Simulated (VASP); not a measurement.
# Which magnetic order does Co2Si take?

Is Co2Si a ferromagnet or an antiferromagnet at this level? The start is a cell from a database of measured crystal structures.

Program: VASP 6.6.1. Level of theory: r2SCAN, spin-polarised from a ferromagnetic start; plane waves and PAW (Co, Si), in the first sound run; inputs show where later runs differ. Results are calculated unless marked as measured.

## (1) The starting structure

It takes space group Pnma (No. 62, orthorhombic). Conventional cell: a = 4.918 Å, b = 3.738 Å, c = 7.109 Å, α = 90.00°, β = 90.00°, γ = 90.00°. Co has 5 Si at 2.32 to 2.62 Å and 5 Co at 2.54 to 2.65 Å nearest. Nearest to Co lie 5 Si at 2.34 to 2.57 Å and 5 Co at 2.50 to 2.59 Å. Si has 10 Co at 2.32 to 2.62 Å nearest. Farther neighbours are not listed.

Structure file:

```cif
data_structure
_symmetry_space_group_name_H-M 'Pnma'
_symmetry_Int_Tables_number 62
_cell_length_a 4.9180
_cell_length_b 3.7380
_cell_length_c 7.1090
_cell_angle_alpha 90.000
_cell_angle_beta 90.000
_cell_angle_gamma 90.000
_cell_volume 130.69
loop_
_atom_site_label
_atom_site_type_symbol
_atom_site_symmetry_multiplicity
_atom_site_Wyckoff_symbol
_atom_site_fract_x
_atom_site_fract_y
_atom_site_fract_z
_atom_site_occupancy
Co1 Co 4 c 0.32600 0.75000 0.93800 1
Co2 Co 4 c 0.46200 0.75000 0.28200 1
Si1 Si 4 c 0.79800 0.75000 0.88900 1
```

## (2) Relax in the ferromagnetic state

All later runs share one geometry, relaxed here from a start with parallel moments; where they turned over, the text says so.

INCAR reads:

```
SYSTEM = Co2Si
PREC = Normal
ENCUT = 350
EDIFF = 1E-05
NELM = 120
ISMEAR = 0
SIGMA = 0.05
LREAL = .FALSE.
ALGO = Normal
METAGGA = R2SCAN
LASPH = .TRUE.
NBANDS = 72
ISPIN = 2
MAGMOM = 2 2 2 2 2 2 2 2 0 0 0 0
LMAXMIX = 4
LORBIT = 11
LWAVE = .FALSE.
LCHARG = .FALSE.
IBRION = 2
NSW = 30
ISIF = 3
EDIFFG = -0.02
POTIM = 0.4
```

POSCAR reads:

```
Co2Si
1.0
    4.9180000000      0.0000000000      0.0000000000
    0.0000000000      3.7380000000      0.0000000000
    0.0000000000      0.0000000000      7.1090000000
Co Si
8 4
Direct
    0.3260000000      0.7500000000      0.9380000000
    0.6740000000      0.2500000000      0.0620000000
    0.1740000000      0.2500000000      0.4380000000
    0.8260000000      0.7500000000      0.5620000000
    0.4620000000      0.7500000000      0.2820000000
    0.5380000000      0.2500000000      0.7180000000
    0.0380000000      0.2500000000      0.7820000000
    0.9620000000      0.7500000000      0.2180000000
    0.7980000000      0.7500000000      0.8890000000
    0.2020000000      0.2500000000      0.1110000000
    0.7020000000      0.2500000000      0.3890000000
    0.2980000000      0.7500000000      0.6110000000
```

KPOINTS reads:

```
Automatic mesh
0
Gamma
4 5 3
0 0 0
```

Potentials, in the order of the species: Co and Si (PBE family, release 64).

On the command line:

```sh
mpirun -np 1 vasp_std
```

The program printed:

```text
[banner, memory and clock lines left out]
running    1 mpi-ranks, on    1 nodes
 distrk:  each k-point on    1 cores,    1 groups
 distr:  one band on    1 cores,    1 groups

 POSCAR found type information on POSCAR CoSi
 POSCAR found :  2 types and      12 ions
|                                                                             |
|               ----> ADVICE to this user running VASP <----                  |
|                                                                             |
|     You enforced a specific xc type in the INCAR file but a different       |
|     [... a line on the potential file left out ...]
|     I HOPE YOU KNOW WHAT YOU ARE DOING!                                     |
|                                                                             |

 LDA part: xc-table for (None), standard interpolation
 POSCAR, INCAR and KPOINTS ok, starting setup
 FFT: planning ... GRIDC
 FFT: planning ... GRID_SOFT
 FFT: planning ... GRID
 WAVECAR not read
 entering main loop
       N       E                     dE             d eps       ncg     rms          rms(c)
DAV:   1     0.519594769248E+03    0.51959E+03   -0.27880E+04  5184   0.116E+03
DAV:   2    -0.105578115276E+03   -0.62517E+03   -0.57478E+03  5192   0.298E+02
DAV:   3    -0.165911210927E+03   -0.60333E+02   -0.54024E+02  5584   0.113E+02
DAV:   4    -0.167887366320E+03   -0.19762E+01   -0.19589E+01  5920   0.218E+01
DAV:   5    -0.167949475342E+03   -0.62109E-01   -0.62087E-01  6720   0.301E+00    0.399E+01
DAV:   6    -0.159301851805E+03    0.86476E+01   -0.14128E+02  6024   0.125E+02    0.378E+01
DAV:   7    -0.145170855321E+03    0.14131E+02   -0.40226E+01  6104   0.853E+01    0.207E+01
DAV:   8    -0.148557141854E+03   -0.33863E+01   -0.15361E+01  6496   0.771E+01    0.266E+01
DAV:   9    -0.144632386396E+03    0.39248E+01   -0.47401E+00  6624   0.424E+01    0.542E+00
DAV:  10    -0.144719067530E+03   -0.86681E-01   -0.12135E+00  6176   0.779E+00    0.301E+00
DAV:  11    -0.144741679074E+03   -0.22612E-01   -0.16701E-01  7024   0.332E+00    0.134E+00
DAV:  12    -0.144750034817E+03   -0.83557E-02   -0.48643E-02  7376   0.230E+00    0.528E-01
DAV:  13    -0.144754190512E+03   -0.41557E-02   -0.15609E-02  6256   0.790E-01    0.330E-01
DAV:  14    -0.144755313762E+03   -0.11232E-02   -0.15525E-03  7760   0.394E-01    0.178E-01
DAV:  15    -0.144755633773E+03   -0.32001E-03   -0.97526E-04  7152   0.254E-01    0.833E-02
DAV:  16    -0.144755777059E+03   -0.14329E-03   -0.40633E-04  6096   0.136E-01    0.386E-02
DAV:  17    -0.144755813350E+03   -0.36291E-04   -0.95963E-05  5632   0.549E-02    0.172E-02
DAV:  18    -0.144755817853E+03   -0.45024E-05   -0.19850E-05  4024   0.300E-02
   1 F= -.14475582E+03 E0= -.14475175E+03  d E =-.144756E+03  mag=     6.2825
 curvature:   0.00 expect dE= 0.000E+00 dE for cont linesearch  0.000E+00
 trial: gam= 0.00000 g(F)=  0.417E-01 g(S)=  0.560E+00 ort = 0.000E+00 (trialstep = 0.100E+01)
 search vector abs. value=  0.602E+00
 bond charge predicted
       N       E                     dE             d eps       ncg     rms          rms(c)
DAV:   1    -0.150421454617E+03   -0.56656E+01   -0.62176E+01  5752   0.674E+01    0.208E+01
DAV:   2    -0.148451294908E+03    0.19702E+01   -0.30952E+01  5904   0.650E+01    0.145E+01
DAV:   3    -0.145285233843E+03    0.31661E+01   -0.83361E+00  5928   0.394E+01    0.842E+00
DAV:   4    -0.145127848585E+03    0.15739E+00   -0.20221E+00  6552   0.253E+01    0.566E+00
DAV:   5    -0.144915995122E+03    0.21185E+00   -0.31706E-01  7432   0.923E+00    0.214E+00
DAV:   6    -0.144858805177E+03    0.57190E-01   -0.54681E-02  6856   0.201E+00    0.108E+00
DAV:   7    -0.144851092686E+03    0.77125E-02   -0.10264E-02  7376   0.732E-01    0.377E-01
DAV:   8    -0.144850861660E+03    0.23103E-03   -0.32280E-03  5632   0.476E-01    0.916E-02
DAV:   9    -0.144850947439E+03   -0.85780E-04   -0.62514E-04  6096   0.171E-01    0.606E-02
DAV:  10    -0.144850943245E+03    0.41949E-05   -0.36747E-05  4736   0.678E-02
   2 F= -.14485094E+03 E0= -.14484952E+03  d E =-.951254E-01  mag=     5.9512
[... from here on, the cycles between the ionic steps are left out ...]
   3 F= -.14494297E+03 E0= -.14494063E+03  d E =-.187151E+00  mag=     6.0281
   4 F= -.14495497E+03 E0= -.14495257E+03  d E =-.119982E-01  mag=     6.0363
   5 F= -.14495708E+03 E0= -.14495461E+03  d E =-.141144E-01  mag=     6.0440
   6 F= -.14495715E+03 E0= -.14495468E+03  d E =-.141812E-01  mag=     6.0436
   7 F= -.14496115E+03 E0= -.14495886E+03  d E =-.400095E-02  mag=     6.0359
   8 F= -.14496629E+03 E0= -.14496442E+03  d E =-.914493E-02  mag=     6.0272
   9 F= -.14496910E+03 E0= -.14496737E+03  d E =-.280204E-02  mag=     6.0138
  10 F= -.14496921E+03 E0= -.14496751E+03  d E =-.291149E-02  mag=     6.0106
  11 F= -.14496977E+03 E0= -.14496801E+03  d E =-.563643E-03  mag=     6.0146
  12 F= -.14496991E+03 E0= -.14496817E+03  d E =-.705835E-03  mag=     6.0139
  13 F= -.14496990E+03 E0= -.14496817E+03  d E =-.696427E-03  mag=     6.0135
 curvature:  -0.79 expect dE=-0.374E-03 dE for cont linesearch -0.966E-06
 trial: gam= 0.36079 g(F)=  0.277E-03 g(S)=  0.198E-03 ort =-0.621E-04 (trialstep = 0.120E+01)
 search vector abs. value=  0.838E-03
 bond charge predicted
       N       E                     dE             d eps       ncg     rms          rms(c)
DAV:   1    -0.144969867133E+03    0.36543E-04   -0.11224E-01  5352   0.112E+00    0.146E-01
DAV:   2    -0.144970534258E+03   -0.66712E-03   -0.31875E-03  8024   0.572E-01    0.210E-01
DAV:   3    -0.144970444223E+03    0.90035E-04   -0.92233E-04  6032   0.706E-01    0.169E-01
DAV:   4    -0.144970255463E+03    0.18876E-03   -0.24533E-04  6016   0.328E-01    0.330E-02
DAV:   5    -0.144970252355E+03    0.31085E-05   -0.60293E-05  5352   0.495E-02
  14 F= -.14497025E+03 E0= -.14496853E+03  d E =-.349474E-03  mag=     6.0116
 trial-energy change:   -0.000349  1 .order   -0.000422   -0.000545   -0.000299
 step:   2.6604(harm=  2.6604)  dis= 0.00538  next Energy=  -144.970506 (dE=-0.603E-03)
 reached required accuracy - stopping structural energy minimisation
```

The job ended after 20 min (1 MPI rank of Intel Xeon 6975P-C (Granite Rapids), shared host; peak memory 0.25 GiB).

The logs omit lines about the potential files and the build; timing stands in the text.

OUTCAR, selected parts (step 2):

```text
ion  position               nearest neighbor table
   1  0.326  0.750  0.938-  10 2.32  10 2.32  12 2.33   9 2.35   5 2.54   7 2.59   7 2.59   9 2.62
                             6 2.65   6 2.65   8 2.68   2 2.68   2 2.68
   2  0.674  0.250  0.062-   9 2.32   9 2.32  11 2.33  10 2.35   6 2.54   8 2.59   8 2.59  10 2.62
                             5 2.65   5 2.65   7 2.68   1 2.68   1 2.68
   3  0.174  0.250  0.438-  12 2.32  12 2.32  10 2.33  11 2.35   7 2.54   5 2.59   5 2.59  11 2.62
                             8 2.65   8 2.65   6 2.68   4 2.68   4 2.68
   4  0.826  0.750  0.562-  11 2.32  11 2.32   9 2.33  12 2.35   8 2.54   6 2.59   6 2.59  12 2.62
                             7 2.65   7 2.65   5 2.68   3 2.68   3 2.68
   5  0.462  0.750  0.282-  11 2.34  11 2.34  12 2.47   8 2.50   8 2.50   1 2.54  10 2.57  10 2.57
                             3 2.59   3 2.59   2 2.65   2 2.65   4 2.68
   6  0.538  0.250  0.718-  12 2.34  12 2.34  11 2.47   7 2.50   7 2.50   2 2.54   9 2.57   9 2.57
                             4 2.59   4 2.59   1 2.65   1 2.65   3 2.68
   7  0.038  0.250  0.782-   9 2.34   9 2.34  10 2.47   6 2.50   6 2.50   3 2.54  12 2.57  12 2.57
                             1 2.59   1 2.59   4 2.65   4 2.65   2 2.68
   8  0.962  0.750  0.218-  10 2.34  10 2.34   9 2.47   5 2.50   5 2.50   4 2.54  11 2.57  11 2.57
                             2 2.59   2 2.59   3 2.65   3 2.65   1 2.68
   9  0.798  0.750  0.889-   2 2.32   2 2.32   4 2.33   7 2.34   7 2.34   1 2.35   8 2.47   6 2.57
                             6 2.57   1 2.62
  10  0.202  0.250  0.111-   1 2.32   1 2.32   3 2.33   8 2.34   8 2.34   2 2.35   7 2.47   5 2.57
                             5 2.57   2 2.62
  11  0.702  0.250  0.389-   4 2.32   4 2.32   2 2.33   5 2.34   5 2.34   3 2.35   6 2.47   8 2.57
                             8 2.57   3 2.62
  12  0.298  0.750  0.611-   3 2.32   3 2.32   1 2.33   6 2.34   6 2.34   4 2.35   5 2.47   7 2.57
                             7 2.57   4 2.62

  LATTYP: Found a simple orthorhombic cell.
 ALAT       =     3.7380000000
 B/A-ratio  =     1.3156768325
 C/A-ratio  =     1.9018191546

 Subroutine GETGRP returns: Found  8 space group operations
 (whereof  2 operations were pure point group operations)

The static configuration has the point symmetry S_2 .
 The point group associated with its full space group is D_2h.

 Found     18 irreducible k-points:

   k-points           NKPTS =     18   k-points in BZ     NKDIM =     18   number of bands    NBANDS=     72

   dimension x,y,z NGX =    24 NGY =   18 NGZ =   36
   dimension x,y,z NGXF=    48 NGYF=   36 NGZF=   72

   ENCUT  =  350.0 eV  25.72 Ry    5.07 a.u.   7.50  5.70 10.84*2*pi/ulx,y,z

   NELECT =      88.0000    total number of electrons

 k-points in reciprocal lattice and weights: Automatic mesh
   0.00000000  0.00000000  0.00000000       0.017
   0.25000000  0.00000000  0.00000000       0.033
   0.50000000  0.00000000  0.00000000       0.017
   0.00000000  0.20000000  0.00000000       0.033
   0.25000000  0.20000000  0.00000000       0.067
   0.50000000  0.20000000  0.00000000       0.033
   0.00000000  0.40000000  0.00000000       0.033
   0.25000000  0.40000000  0.00000000       0.067
   0.50000000  0.40000000  0.00000000       0.033
[...]
0.25000000  0.40000000  0.33333333       0.133
   0.50000000  0.40000000  0.33333333       0.067

 average (electrostatic) potential at core
       1 -81.2430       2 -81.2430       3 -81.2430       4 -81.2430       5 -81.3650
       6 -81.3650       7 -81.3650       8 -81.3650       9 -80.4016      10 -80.4016
      11 -80.4016      12 -80.4016

 E-fermi :  11.7862

 spin component 1
 k-point     1 :       0.0000    0.0000    0.0000
  band No.  band energies     occupation
    ...
     43      11.0480      1.00000
     44      11.0844      1.00000
     45      11.0870      1.00000
     46      11.1712      1.00000
     47      11.6414      0.99998
     48      11.9677      0.00000
     49      13.1783      0.00000
     50      13.5305      0.00000
     51      14.2971      0.00000
     52      15.1806      0.00000
    ...

 k-point     2 :       0.2500    0.0000    0.0000
  band No.  band energies     occupation
    ...
     42      10.9611      1.00000
     43      10.9817      1.00000
     44      11.0735      1.00000
     45      11.1451      1.00000
     46      11.1676      1.00000
     47      12.0576      0.00000
     48      13.1125      0.00000
     49      14.5745      0.00000
     50      14.6494      0.00000
     51      14.7790      0.00000
    ...

 k-point     3 :       0.5000    0.0000    0.0000
  band No.  band energies     occupation
    ...
     42      10.8147      1.00000
     43      11.0341      1.00000
     44      11.0341      1.00000
     45      11.1337      1.00000
     46      11.1337      1.00000
     47      13.6950      0.00000
     48      13.6950      0.00000
     49      14.7899      0.00000
     50      14.7899      0.00000
     51      15.6667      0.00000
    ...

 k-point     4 :       0.0000    0.2000    0.0000
  band No.  band energies     occupation
    ...
     43      10.9031      1.00000
     44      10.9815      1.00000
     45      11.2387      1.00000
     46      11.4962      1.00000
     47      11.6086      1.00000
     48      12.3157      0.00000
     49      12.7120      0.00000
     50      12.9914      0.00000
     51      13.4960      0.00000
     52      13.5325      0.00000
    ...

 k-point     5 :       0.2500    0.2000    0.0000
  band No.  band energies     occupation
    ...
     43      10.9407      1.00000
     44      10.9480      1.00000
     45      11.0533      1.00000
     46      11.3709      1.00000
     47      11.5597      1.00000
     48      12.6153      0.00000
     49      13.1857      0.00000
     50      13.4332      0.00000
     51      13.8506      0.00000
     52      14.8370      0.00000
    ...

 k-point     6 :       0.5000    0.2000    0.0000
  band No.  band energies     occupation
    ...
     42      10.8619      1.00000
     43      10.9141      1.00000
     44      10.9141      1.00000
     45      11.1021      1.00000
     46      11.1021      1.00000
     47      12.3277      0.00000
     48      12.3277      0.00000
     49      13.8801      0.00000
     50      13.8801      0.00000
     51      14.1404      0.00000
    ...

  Total        0.0276930      0.0589637     -0.0699697     -0.0000000      0.0000000      0.0000000
  in kB        0.3545925      0.7549938     -0.8959199     -0.0000000      0.0000000      0.0000000
  external PRESSURE =       0.0712221 kB  Pullay stress =       0.0000000 kB

  energy-cutoff  :      350.00
  volume of cell :      125.13
      direct lattice vectors                 reciprocal lattice vectors
     4.862000330  0.000000000  0.000000000     0.205676662 -0.000000000  0.000000000
     0.000000000  3.703074119  0.000000000    -0.000000000  0.270045905  0.000000000
     0.000000000  0.000000000  6.949831468     0.000000000  0.000000000  0.143888381

 POSITION                                       TOTAL-FORCE (eV/Angst)
 -----------------------------------------------------------------------------------
      1.59280      2.77731      6.50486        -0.011075     -0.000000      0.006940
      3.26920      0.92577      0.44497         0.011075      0.000000     -0.006940
      0.83820      0.92577      3.02994         0.011075      0.000000      0.006940
      4.02380      2.77731      3.91989        -0.011075     -0.000000     -0.006940
      2.26306      2.77731      1.94068         0.012595      0.000000     -0.011663
      2.59894      0.92577      5.00916        -0.012595     -0.000000      0.011663
      0.16794      0.92577      5.41559        -0.012595     -0.000000     -0.011663
      4.69406      2.77731      1.53424         0.012595      0.000000      0.011663
      3.87714      2.77731      6.23149         0.013417      0.000000     -0.003030
      0.98486      0.92577      0.71834        -0.013417     -0.000000      0.003030
      3.41586      0.92577      2.75658        -0.013417     -0.000000     -0.003030
      1.44614      2.77731      4.19325         0.013417      0.000000      0.003030
 -----------------------------------------------------------------------------------
    total drift:                                0.000000      0.000000      0.000000

  FREE ENERGIE OF THE ION-ELECTRON SYSTEM (eV)
  ---------------------------------------------------
  free  energy   TOTEN  =      -144.9702523545 eV

  energy  without entropy=     -144.9668170682  energy(sigma->0) =     -144.96853471

 reached required accuracy - stopping structural energy minimisation

 total charge
# of ion       s       p       d       tot
------------------------------------------
    1        0.491   0.650   7.501   8.642
    2        0.491   0.650   7.501   8.642
    3        0.491   0.650   7.501   8.642
    4        0.491   0.650   7.501   8.642
    5        0.465   0.615   7.416   8.497
    6        0.465   0.615   7.416   8.497
    7        0.465   0.615   7.416   8.497
    8        0.465   0.615   7.416   8.497
    9        0.720   0.931   0.000   1.651
   10        0.720   0.931   0.000   1.651
   11        0.720   0.931   0.000   1.651
   12        0.720   0.931   0.000   1.651
--------------------------------------------------
tot          6.706   8.786  59.670  75.162

 magnetization (x)
# of ion       s       p       d       tot
------------------------------------------
    1       -0.007  -0.033   0.667   0.628
    2       -0.007  -0.033   0.667   0.628
    3       -0.007  -0.033   0.667   0.628
    4       -0.007  -0.033   0.667   0.628
    5       -0.001  -0.019   1.066   1.047
    6       -0.001  -0.019   1.066   1.047
    7       -0.001  -0.019   1.066   1.047
    8       -0.001  -0.019   1.066   1.047
    9       -0.006  -0.034   0.000  -0.040
   10       -0.006  -0.034   0.000  -0.040
   11       -0.006  -0.034   0.000  -0.040
   12       -0.006  -0.034   0.000  -0.040
--------------------------------------------------
tot         -0.053  -0.339   6.935   6.542

[... 6 further parts left out ...]
```

The magnetic state follows from one typed start and may not be the lowest. The k-mesh is coarse for a metal. SCAN-type functionals tend to overstate the moments of itinerant magnets. The PAW data sets were made with PBE, which is usual practice but a small mismatch for other functionals. The run keeps the 8 symmetry operations of its start, so it cannot find a distortion of lower symmetry.

The steps of the relaxation:

```tsv
step	energy less that of the first step (eV)	largest force (eV/Å)	pressure (GPa)	volume (Å³)
1	0.0000	0.4041	-9.31	130.69
2	-0.0951	0.1743	8.45	121.34
3	-0.1872	0.2607	0.48	125.03
4	-0.1991	0.1312	0.19	125.16
5	-0.2013	0.1552	-0.05	125.26
6	-0.2013	0.1450	0.00	125.24
7	-0.2053	0.1080	0.05	125.28
8	-0.2105	0.0654	-0.32	125.39
9	-0.2133	0.0498	0.32	125.05
10	-0.2134	0.0415	0.43	124.95
11	-0.2140	0.0275	-0.20	125.31
12	-0.2141	0.0280	-0.18	125.20
13	-0.2141	0.0281	-0.15	125.17
14	-0.2144	0.0172	0.01	125.13
```

```tsv
conventional cell, symmetrised	before	after	change
a (Å)	4.918	4.862	-1.1 %
b (Å)	3.738	3.703	-0.9 %
c (Å)	7.109	6.950	-2.2 %
volume (Å³/atom)	10.89	10.43	-4.3 %
```

The atoms that moved most (Å, as changes of fractional coordinates times the final cell):

```tsv
atom	dx	dy	dz	length
Si12	-0.003	0.000	-0.053	0.053
Si9	-0.003	0.000	0.053	0.053
Si11	0.003	0.000	0.053	0.053
Si10	0.003	0.000	-0.053	0.053
Co8	0.017	0.000	0.019	0.026
Co5	0.017	0.000	-0.019	0.026
Co7	-0.017	0.000	-0.019	0.026
Co6	-0.017	0.000	0.019	0.026
```

The relaxed structure:

```xyz
12
Lattice="4.8620 0.0000 0.0000 0.0000 3.7031 0.0000 0.0000 0.0000 6.9498" Properties=species:S:1:pos:R:3 pbc="T T T"
Co    1.5928    2.7773    6.5049
Co    3.2692    0.9258    0.4450
Co    0.8382    0.9258    3.0299
Co    4.0238    2.7773    3.9199
Co    2.2631    2.7773    1.9407
Co    2.5989    0.9258    5.0092
Co    0.1679    0.9258    5.4156
Co    4.6941    2.7773    1.5342
Si    3.8771    2.7773    6.2315
Si    0.9849    0.9258    0.7183
Si    3.4159    0.9258    2.7566
Si    1.4461    2.7773    4.1933
```

This step gave:

```yaml
electronic_cycles: 105
electrons: 88
free_energy_toten: -144.9703 eV
energy_at_zero_smearing: -144.9685 eV
fermi_energy: 11.79 eV
moment_of_the_cell_from_the_last_line_of_the_log: 6.012 μB
labelled_metallic_from_the_levels_on_this_mesh: yes
```

Spin moment in the PAW sphere by atom:

```tsv
atom	spin moment in the PAW sphere (μB)
Co1	0.63
Co2	0.63
Co3	0.63
Co4	0.63
Co5	1.05
Co6	1.05
Co7	1.05
Co8	1.05
Si9	-0.04
Si10	-0.04
Si11	-0.04
Si12	-0.04
```

The run ended after 14 ionic steps, 0.214 eV below its first step, once forces and stress met EDIFFG = -0.02.

[end of part 1 of 5]

[Lines on the potential files, build, host, timing and source positions are cut from VASP's logs without a mark.]

[Logs are printed without paths, hosts, clocks, repeated set-up lines and the standing remarks that a program may print on its own settings, such as how far it seeks lower states.]

[Hosts, paths, dates, database ids (printed as entryN), source tags and the programs' standing remarks are cut or masked in the printed files.]

[In band tables of VASP the shares of atoms and orbitals are scaled to a sum of 1 inside the atoms' spheres.]

[Runs that stopped without an error message from VASP are left out.]
